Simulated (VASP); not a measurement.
# Mg2TeS (P-4m2) in VASP: G0W0 quasiparticle levels with PBE

Aim: the G0W0 quasiparticle levels of Mg2TeS with PBE.

Program: VASP 6.6.1. These are calculated values, not measurements. Logs are shortened: lines on timing, memory, paths and dates and some standing lists are left out, and cuts for length are marked.

## Step 1: The cell of the first run

It takes space group P-4m2 (No. 115, tetragonal). Conventional cell: a = 4.300 Å, b = 4.300 Å, c = 6.008 Å, α = 90.00°, β = 90.00°, γ = 90.00°. Within 3.3 Å of S (site symmetry -4m2) lie 4 Mg at 2.51 Å. Within 3.3 Å of Mg (site symmetry 2mm) lie 2 S at 2.51 Å and 2 Te at 2.75 Å. Te (site symmetry -4m2) has 4 Mg at 2.75 Å within 3.6 Å.

## Step 2: G0W0 quasiparticle levels, PBE

File POSCAR:

```
Mg2TeS
1.0
    4.2996756758      0.0000000000      0.0000000000
    0.0000000000      4.2996756758      0.0000000000
    0.0000000000      0.0000000000      6.0079188959
S Mg Te
1 2 1
Direct
    0.0000000000      0.0000000000      0.0000000000
    0.0000000000      0.5000000000      0.7855432524
    0.5000000000      0.0000000000      0.2144567476
    0.5000000000      0.5000000000      0.5000000000
```

File INCAR.step1:

```
PREC = Accurate
ENCUT = 500
EDIFF = 1E-8
ISMEAR = 0
SIGMA = 0.01
LREAL = False
LASPH = True
NELM = 100
ALGO = Normal
LWAVE = True
LCHARG = False
GGA = PE
```

File INCAR.step2:

```
PREC = Accurate
ENCUT = 500
EDIFF = 1E-8
ISMEAR = 0
SIGMA = 0.01
LREAL = False
LASPH = True
NELM = 1
ALGO = Exact
LWAVE = True
LCHARG = False
GGA = PE
NBANDS = 339
LOPTICS = True
ISTART = 1
```

File INCAR.step3:

```
PREC = Accurate
ENCUT = 500
EDIFF = 1E-8
ISMEAR = 0
SIGMA = 0.01
LREAL = False
LASPH = True
ALGO = EVGW0
LWAVE = False
LCHARG = False
GGA = PE
NELMGW = 1
NBANDS = 339
ENCUTGW = 120.0
NOMEGA = 96
PRECFOCK = Fast
ISTART = 1
NBANDSGW = 16
OMEGAMAX = 20
```

File KPOINTS:

```
Automatic mesh
0
Gamma
  4 4 2
```

Potentials or basis: VASP PAW PBE potentials, release 64 (S_GW, Mg_GW, Te_GW).

On the command line:

```console
cat potpaw_PBE.64/S_GW/POTCAR potpaw_PBE.64/Mg_GW/POTCAR potpaw_PBE.64/Te_GW/POTCAR > POTCAR
cp INCAR.step1 INCAR
mpirun -np 1 vasp_std > vasp.out
cp INCAR.step2 INCAR
mpirun -np 1 vasp_std > vasp.out
cp INCAR.step3 INCAR
mpirun -np 1 vasp_std > vasp.out
```

OUTCAR:

```text
PREC = Accurate
   ENCUT = 500
   EDIFF = 1E-8
   ISMEAR = 0
   LREAL = False
   LASPH = True
   GGA = PE
   NELMGW = 1
   ENCUTGW = 120.0
   PRECFOCK = Fast
   ISTART = 1

 ion  position               nearest neighbor table
   1  0.000  0.000  0.000-
   2  0.000  0.500  0.786-   4 2.75   4 2.75
   3  0.500  0.000  0.214-   4 2.75   4 2.75
   4  0.500  0.500  0.500-   2 2.75   3 2.75   3 2.75   2 2.75

  LATTYP: Found a simple tetragonal cell.
 ALAT       =     4.2996756758
 C/A-ratio  =     1.3972958309

  Lattice vectors:

 A1 = (   4.2996756758,   0.0000000000,   0.0000000000)
 A2 = (   0.0000000000,   4.2996756758,   0.0000000000)
 A3 = (   0.0000000000,   0.0000000000,   6.0079188959)

Analysis of symmetry for initial positions (statically):
=====================================================================
 Subroutine PRICEL returns:
 Original cell was already a primitive cell.

 Routine SETGRP: Setting up the symmetry group for a
 simple tetragonal supercell.

 Subroutine GETGRP returns: Found  8 space group operations
 (whereof  8 operations were pure point group operations)
 out of a pool of 16 trial point group operations.

The static configuration has the point symmetry D_2d.

Analysis of symmetry for dynamics (positions and initial velocities):
=====================================================================
 Subroutine PRICEL returns:
 Original cell was already a primitive cell.

 Routine SETGRP: Setting up the symmetry group for a
 simple tetragonal supercell.

 Subroutine GETGRP returns: Found  8 space group operations
 (whereof  8 operations were pure point group operations)
 out of a pool of 16 trial point group operations.

The dynamic configuration has the point symmetry D_2d.

 Subroutine INISYM returns: Found  8 space group operations
 (whereof  8 operations are pure point group operations),
 and found     1 'primitive' translations

----------------------------------------------------------------------------------------

                                     Primitive cell

  volume of cell :     111.0697

  direct lattice vectors                    reciprocal lattice vectors
     4.299675676  0.000000000  0.000000000     0.232575681  0.000000000  0.000000000
     0.000000000  4.299675676  0.000000000     0.000000000  0.232575681  0.000000000
     0.000000000  0.000000000  6.007918896     0.000000000  0.000000000  0.166446987

  length of vectors
     4.299675676  4.299675676  6.007918896     0.232575681  0.232575681  0.166446987

  position of ions in fractional coordinates (direct lattice)
     0.000000000  0.000000000  0.000000000
     0.000000000  0.500000000  0.785543252
     0.500000000  0.000000000  0.214456748
     0.500000000  0.500000000  0.500000000

  ion indices of the primitive-cell ions
   primitive index   ion index
                 1           1
                 2           2
                 3           3
                 4           4

----------------------------------------------------------------------------------------

 KPOINTS: Automatic mesh

Automatic generation of k-mesh.
 Grid dimensions read from file:
 generate k-points for:    4    4    2

 Generating k-lattice:

  Cartesian coordinates                     Fractional coordinates (reciprocal lattice)
     0.058143920  0.000000000  0.000000000     0.250000000  0.000000000  0.000000000
     0.000000000  0.058143920  0.000000000     0.000000000  0.250000000  0.000000000
     0.000000000  0.000000000  0.083223494     0.000000000  0.000000000  0.500000000

  Length of vectors
     0.058143920  0.058143920  0.083223494

  Shift w.r.t. Gamma in fractional coordinates (k-lattice)
     0.000000000  0.000000000  0.000000000

 Subroutine IBZKPT returns following result:
 ===========================================

 Found     12 irreducible k-points:

 Following reciprocal coordinates:
            Coordinates               Weight
  0.000000  0.000000  0.000000      1.000000
  0.250000  0.000000  0.000000      4.000000
  0.500000  0.000000  0.000000      2.000000
  0.250000  0.250000  0.000000      4.000000
  0.500000  0.250000  0.000000      4.000000
  0.500000  0.500000  0.000000      1.000000
  0.000000  0.000000  0.500000      1.000000
  0.250000  0.000000  0.500000      4.000000
  0.500000  0.000000  0.500000      2.000000
  0.250000  0.250000  0.500000      4.000000
  0.500000  0.250000  0.500000      4.000000
  0.500000  0.500000  0.500000      1.000000
   k-points           NKPTS =     12   k-points in BZ     NKDIM =     32   number of bands    NBANDS=    339
   number of dos      NEDOS =    301   number of ions     NIONS =      4
   total plane-waves  NPLWV =  49152
   dimension x,y,z NGX =    32 NGY =   32 NGZ =   48
   dimension x,y,z NGXF=    64 NGYF=   64 NGZF=   96
   ions per type =               1   2   1
   NGX,Y,Z   is equivalent  to a cutoff of  12.37, 12.37, 13.28 a.u.
   NGXF,Y,Z  is equivalent  to a cutoff of  24.75, 24.75, 26.56 a.u.
 SYSTEM =  unknown system
   PREC   = accura    normal or accurate (medium, high low for compatibility)
   ISTART =      1    job   : 0-new  1-cont  2-samecut
   ICHARG =      0    charge: 1-file 2-atom 10-const
   ISPIN  =      1    spin polarized calculation?
   LNONCOLLINEAR =      F non collinear calculations
   LSORBIT =      F    spin-orbit coupling
   LASPH  =      T    aspherical Exc in radial PAW
   ENCUT  =  500.0 eV  36.75 Ry    6.06 a.u.   7.84  7.84 10.95*2*pi/ulx,y,z
   NELM   =     60;   NELMIN=  2; NELMDL=  0     # of ELM steps
   EDIFF  = 0.1E-07   stopping-criterion for ELM
   LREAL  =      F    real-space projection
   EDIFFG = 0.1E-06   stopping-criterion for IOM
   NSW    =      0    number of steps for IOM
   IBRION =     -1    ionic relax: 0-MD 1-quasi-New 2-CG
   NFREE  =      0    steps in history (QN), initial steepest desc. (CG)
   ISIF   =      0    stress and relaxation
   ISYM   =      3    0-nonsym 1-usesym 2-fastsym
   POTIM  = 0.5000    time-step for ionic-motion
   TEBEG  =    0.0;   TEEND  =   0.0 temperature during run
   PSTRESS=    0.0 pullay stress
   NELECT =      16.0000    total number of electrons
   NUPDOWN=      -1.0000    fix difference up-down
   EMIN   =  10.00;   EMAX   =-10.00  energy-range for DOS
   EFERMI =   0.00;   METHOD = LEGACY
   ISMEAR =     0;   SIGMA  =   0.01  broadening in eV -4-tet -1-fermi 0-gaus
   EFERMI_NEDOS =   21; number of points for ismear=-14 and -15
   IALGO  =     38    algorithm
   IMIX   =      4    mixing-type and parameters
     AMIX     =   0.40;   BMIX     =  1.00
     AMIX_MAG =   1.60;   BMIX_MAG =  1.00
  volume/ion in A,a.u.               =      27.77       187.38
  Fermi-wavevector in a.u.,A,eV,Ry     =   0.858189  1.621742 10.020535  0.736489
  Thomas-Fermi vector in A             =   1.975356
   LORBIT       =      0    0 simple, 1 ext, 2 COOP (PROOUT), +10 PAW based schemes
   GGA     = PE    functional components
   LHFCALC =     T    Hartree Fock is set to
   PRECFOCK=fast      Normal, Fast or Accurate (Low or Medium for compatibility)
   ENCUT4O =  -1.0   cutoff for four orbital integrals eV
   NKREDX  =     1    reduce k-point grid by
   NKREDY  =     1    reduce k-point grid by
   NKREDZ  =     1    reduce k-point grid by
   AEXX    =    1.0000 exact exchange contribution
   HFSCREEN=    0.0000 screening length (either q_TF or 0.3 A-1)
   HFSCREENC=   0.0000 screening length for correlation (either q_TF or 0.3 A-1)
   ENCUTFOCK=  -1.0 apply spherical cutoff to Coloumb kernel
   IVDW    =     0    specifies the selected vdW correction
   LEPSILON=     F    determine dielectric tensor
   LRPA    =     F    only Hartree local field effects (RPA)
   LRPAFORCE           =     F    calculate RPA forces
   ENCUTGW             = 120.0    cutoff for response function in eV
   ENCUTGWSOFT         =  96.0    soft cutoff for Coulomb kernel in GW response function in eV
   ENCUTLF             =  -1.0    cutoff for local field effects
   NELMGW              =     1    number of iterations in solving QP/BSE equation
   NELMHF              =     1    number of iterations in the inner HF iteration
   NKREDLFX            =     1    NKREDLFY  =   1   NKREDLFZ  =   1
 non-spin polarized calculation
 Gauss-broadening in eV      SIGMA  =   0.01
  energy-cutoff  :      500.00
  volume of cell :      111.07
 maximum number of plane-waves:      2840
 NGX is ok and might be reduce to    32
  NGX = 18; NGY = 18; NGZ = 28
   NGX = 15   NGY = 15   NGZ = 21
 maximum number of plane-waves:       348
 NGX is ok and might be reduce to    18

 QP shifts <psi_nk| G(iteration)W_0 |psi_nk>: iteration 1
 for sc-GW calculations column KS-energies equals QP-energies in previous step
 and V_xc(KS)=  KS-energies - (<T + V_ion + V_H > + <T+V_H+V_ion>^1  + <V_x>^1)

 k-point   1 :       0.0000    0.0000    0.0000
  band No.  KS-energies  QP-energies   sigma(KS)   V_xc(KS)     V^pw_x(r,r')   Z            occupation Imag(sigma)

      1      -9.7080     -10.2721     -13.8988     -13.0256     -20.8313       0.6460       2.0000       1.1272
      2      -7.6899      -8.4397     -12.3423     -11.2849     -17.5065       0.7090       2.0000       1.0268
      3      -1.2804      -2.3699     -11.4978      -9.9723     -13.9245       0.7142       2.0000       0.0940
      4       0.0471      -0.9937     -13.2183     -11.7972     -15.2762       0.7325       2.0000       0.0572
      5       0.0471      -0.9937     -13.2183     -11.7972     -15.2762       0.7325       2.0000       0.0572
      6       1.6152       0.6660     -12.9536     -11.6938     -14.4335       0.7535       2.0000       0.0393
[... 8 lines left out ...]
     15      11.0585      11.6401      -8.0307      -8.8088      -3.6062       0.7475       0.0000      -0.1451
     16      11.4279      11.9753      -7.8773      -8.6106      -3.3746       0.7464       0.0000      -0.1611

 k-point   2 :       0.2500    0.0000    0.0000
  band No.  KS-energies  QP-energies   sigma(KS)   V_xc(KS)     V^pw_x(r,r')   Z            occupation Imag(sigma)

      1      -9.6004     -10.1364     -14.0371     -13.2026     -20.9745       0.6423       2.0000       1.0948
      2      -7.6030      -8.3353     -12.2773     -11.2398     -17.4029       0.7058       2.0000       1.0171
      3      -1.0388      -2.1019     -11.7290     -10.2501     -14.0561       0.7188       2.0000       0.0843
      4      -0.6001      -1.6824     -12.3402     -10.8541     -14.5168       0.7282       2.0000       0.0686
      5       0.1827      -0.8429     -13.4241     -12.0270     -15.4576       0.7341       2.0000       0.0553
      6       0.5745      -0.4301     -11.0556      -9.7141     -12.5611       0.7489       2.0000       0.0514
[... 8 lines left out ...]
     15       9.7029      10.1548      -7.4824      -8.0806      -3.2576       0.7554       0.0000      -0.1235
     16      10.5266      11.0383      -8.3850      -9.0771      -3.9280       0.7394       0.0000      -0.1420
[... 168 lines left out ...]
      5      -0.3662      -1.4274     -12.7779     -11.3234     -14.9242       0.7296       2.0000       0.0639
      6       0.8276      -0.1939     -11.1178      -9.7582     -12.5891       0.7513       2.0000       0.0490
[... 8 lines left out ...]
     15       9.8126      10.2205      -7.7505      -8.2937      -3.5352       0.7508       0.0000      -0.1140
     16      10.0786      10.5986      -8.1622      -8.8582      -3.8238       0.7472       0.0000      -0.1248

 k-point  12 :       0.5000    0.5000    0.5000
  band No.  KS-energies  QP-energies   sigma(KS)   V_xc(KS)     V^pw_x(r,r')   Z            occupation Imag(sigma)

      1      -9.3283      -9.8239     -14.3720     -13.6026     -21.2722       0.6442       2.0000       1.0081
      2      -7.1729      -7.8191     -12.3476     -11.4209     -17.3237       0.6974       2.0000       0.9353
      3      -1.1335      -2.1973     -12.2206     -10.7394     -14.6017       0.7182       2.0000       0.0816
      4      -1.1335      -2.1973     -12.2206     -10.7394     -14.6017       0.7182       2.0000       0.0816
      5      -0.0304      -1.1118     -11.0443      -9.5808     -12.8715       0.7389       2.0000       0.0660
      6      -0.0304      -1.1118     -11.0443      -9.5808     -12.8715       0.7389       2.0000       0.0660
[... 8 lines left out ...]
     15       9.2574       9.7544      -7.7462      -8.3990      -3.6556       0.7613       0.0000      -0.1002
     16       9.2574       9.7544      -7.7462      -8.3990      -3.6556       0.7613       0.0000      -0.1002
```

Wall time 15 min (1 thread of AMD EPYC 9R45 (Zen 5), shared host); peak memory 2.3 GiB.

Results:

- Quasiparticle gap: 2.98 eV
- Least direct quasiparticle gap: 3.05 eV
- Band gap of the starting levels on the mesh: 1.69 eV
- Least direct gap of the starting levels on the mesh: 1.77 eV

Caveat: the k points lie up to 0.52 Å⁻¹ apart; bands, screening cutoff and mesh are small and nothing is extrapolated, so the quasiparticle values aren't converged; spin-orbit coupling is left out, which moves the levels of the heavy elements.
